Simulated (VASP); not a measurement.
Output of a VASP run:

**OUTCAR**
```
 ion  position               nearest neighbor table
   1  0.333  0.667  0.250-   2 3.53   2 3.53   2 3.55   2 3.55   2 3.57   2 3.57
   2  0.667  0.333  0.750-   1 3.53   1 3.53   1 3.55   1 3.55   1 3.57   1 3.57
  LATTYP: Found a simple monoclinic cell.
 ALAT       =     3.6073962189
 B/A-ratio  =     1.5828781271
 C/A-ratio  =     1.0132461274
 COS(beta)  =    -0.4803040807
 Subroutine PRICEL returns:
 Original cell was already a primitive cell.
 Subroutine GETGRP returns: Found  4 space group operations
The static configuration has the point symmetry S_2 .
 The point group associated with its full space group is C_2h.
The dynamic configuration has the point symmetry S_2 .
 Subroutine INISYM returns: Found  4 space group operations
 Subroutine IBZKPT returns following result:
 Found    208 irreducible k-points:

 Following reciprocal coordinates:
            Coordinates               Weight
  0.000000  0.000000  0.000000      1.000000
  0.100000  0.000000  0.000000      2.000000
  0.200000  0.000000  0.000000      2.000000
  0.300000  0.000000  0.000000      2.000000
  0.400000 -0.000000  0.000000      2.000000
  0.500000  0.000000  0.000000      1.000000
  0.000000  0.100000  0.000000      2.000000
  0.100000  0.100000  0.000000      2.000000
  0.200000  0.100000  0.000000      2.000000
  0.300000  0.100000  0.000000      2.000000
  0.400000  0.100000  0.000000      2.000000
  0.500000  0.100000  0.000000      2.000000
 -0.400000  0.100000  0.000000      2.000000
 -0.300000  0.100000  0.000000      2.000000
 -0.200000  0.100000  0.000000      2.000000
 -0.100000  0.100000  0.000000      2.000000
  0.000000  0.200000  0.000000      2.000000
  0.100000  0.200000  0.000000      2.000000
  0.200000  0.200000  0.000000      2.000000
  0.300000  0.200000  0.000000      2.000000
  0.400000  0.200000  0.000000      2.000000
  0.500000  0.200000  0.000000      2.000000
 -0.400000  0.200000  0.000000      2.000000
 -0.300000  0.200000  0.000000      2.000000
 -0.200000  0.200000  0.000000      2.000000
 -0.100000  0.200000  0.000000      2.000000
  0.000000  0.300000  0.000000      2.000000
  0.100000  0.300000  0.000000      2.000000
  0.200000  0.300000  0.000000      2.000000
  0.300000  0.300000  0.000000      2.000000
  0.400000  0.300000  0.000000      2.000000
  0.500000  0.300000  0.000000      2.000000
 -0.400000  0.300000  0.000000      2.000000
 -0.300000  0.300000  0.000000      2.000000
 -0.200000  0.300000  0.000000      2.000000
 -0.100000  0.300000  0.000000      2.000000
  0.000000  0.400000  0.000000      2.000000
  0.100000  0.400000  0.000000      2.000000
  0.200000  0.400000  0.000000      2.000000
  0.300000  0.400000  0.000000      2.000000
   k-points           NKPTS =    208   k-points in BZ     NKDIM =    208   number of bands    NBANDS=     13
   number of dos      NEDOS =    301   number of ions     NIONS =      2
   total plane-waves  NPLWV =  32928
   dimension x,y,z NGX =    28 NGY =   28 NGZ =   42
   dimension x,y,z NGXF=    56 NGYF=   56 NGZF=   84
   ions per type =               2
   PREC   = accura    normal or accurate (medium, high low for compatibility)
   ISTART =      0    job   : 0-new  1-cont  2-samecut
   ICHARG =      2    charge: 1-file 2-atom 10-const
   ISPIN  =      1    spin polarized calculation?
   LNONCOLLINEAR =      F non collinear calculations
   LSORBIT =      F    spin-orbit coupling
   INIWAV =      1    electr: 0-lowe 1-rand  2-diag
   ENCUT  =  480.0 eV  35.28 Ry    5.94 a.u.   6.44  6.61 10.20*2*pi/ulx,y,z
   NELM   =    100;   NELMIN=  2; NELMDL= -5     # of ELM steps
   EDIFF  = 0.1E-06   stopping-criterion for ELM
   LREAL  =      F    real-space projection
   NLSPLINE    = F    spline interpolate recip. space projectors
   LMAXMIX     =    6 max onsite mixed and CHGCAR
   VOSKOWN=      0    Vosko Wilk Nusair interpolation
...
```

File OSZICAR:
```
       N       E                     dE             d eps       ncg     rms          rms(c)
DAV:   1     0.378221559192E+02    0.37822E+02   -0.85025E+03  5408   0.115E+03
DAV:   2    -0.741334324436E+01   -0.45235E+02   -0.44130E+02  6028   0.229E+02
DAV:   3    -0.911498939218E+01   -0.17016E+01   -0.15885E+01  7300   0.267E+01
DAV:   4    -0.914952815197E+01   -0.34539E-01   -0.34054E-01  6452   0.387E+00
DAV:   5    -0.915059769934E+01   -0.10695E-02   -0.10692E-02  8175   0.515E-01    0.228E+01
DAV:   6    -0.915092303889E+01   -0.32534E-03   -0.21899E-02  6033   0.119E+00    0.137E+01
DAV:   7    -0.915911154291E+01   -0.81885E-02   -0.39749E-02  5778   0.160E+00    0.210E-01
DAV:   8    -0.915878479372E+01    0.32675E-03   -0.22458E-03  6143   0.353E-01    0.597E-02
DAV:   9    -0.915879431135E+01   -0.95176E-05   -0.21687E-04  6888   0.108E-01    0.367E-02
DAV:  10    -0.915878879451E+01    0.55168E-05   -0.29437E-05  6306   0.383E-02    0.400E-02
DAV:  11    -0.915879060588E+01   -0.18114E-05   -0.47590E-06  5983   0.157E-02    0.414E-03
DAV:  12    -0.915879065925E+01   -0.53368E-07   -0.25810E-07  6314   0.342E-03
   1 F= -.91587907E+01 E0= -.91592275E+01  d E =0.131062E-02
```

File OUTCAR:
```
------------------------ aborting loop because EDIFF is reached ----------------------------------------
  FORCE on cell =-STRESS in cart. coord.  units (eV):
  Direction    XX          YY          ZZ          XY          YZ          ZX
  --------------------------------------------------------------------------------------
  Total        0.0099479      0.0058755     -0.0162338     -0.3710238      0.0000000      0.0000000
  in kB        0.2413498      0.1425483     -0.3938544     -9.0015710      0.0000000      0.0000000
  external PRESSURE =      -0.0033188 kB  Pullay stress =       0.0000000 kB
  volume of cell :       66.04
      direct lattice vectors                 reciprocal lattice vectors
     1.779907715 -3.137711906  0.000000000     0.276046783 -0.162112462  0.000000000
     1.874861395  3.192533443  0.000000000     0.271306563  0.153902162  0.000000000
     0.000000000  0.000000000  5.710068571     0.000000000  0.000000000  0.175129245
 POSITION                                       TOTAL-FORCE (eV/Angst)
 -----------------------------------------------------------------------------------
      1.84321      1.08245      1.42752         0.035702     -0.001298     -0.000000
      1.81156     -1.02763      4.28255        -0.035702      0.001298      0.000000
 -----------------------------------------------------------------------------------
    total drift:                                0.000000      0.000000      0.000000
  FREE ENERGIE OF THE ION-ELECTRON SYSTEM (eV)
  ---------------------------------------------------
  free  energy   TOTEN  =        -9.1587906592 eV

  energy  without entropy=       -9.1601012789  energy(sigma->0) =       -9.15922753
```
(Selected blocks of OUTCAR.)

**POSCAR**
```
Gd
1
    1.7799077151    -3.1377119061     0.0000000000
    1.8748613953     3.1925334427     0.0000000000
    0.0000000000     0.0000000000     5.7100685706
Gd
2
Direct
  0.3333330000   0.6666670000   0.2500000000
  0.6666670000   0.3333330000   0.7500000000
```

Reconstruct the remaining input files.

Several could match; the one computed here: the input of the run itself, PBE GGA, plane waves, VASP's PBE PAW potentials (set 64).

File KPOINTS:
```
kpoints
0
Gamma
10 10 6
0 0 0
```

**INCAR**
```
ALGO=Normal
EDIFF=1E-7
ENCUT=480
GGA=PE
ISIF=2
ISMEAR=1
LASPH=.TRUE.
LCHARG=.FALSE.
LMAXMIX=6
LREAL=.FALSE.
LWAVE=.FALSE.
NELM=100
PREC=Accurate
SIGMA=0.1
SYSTEM=Gd
```

POTCAR, in this order: Gd_3 (PBE.64 set). Program: vasp_std.

The 4f electrons are frozen in the core of the lanthanide potential, so 4f levels, which can set the real gap, and their magnetism are missing.

The compound is Gd in the hcp structure. This cell was strained or had an atom moved on purpose.
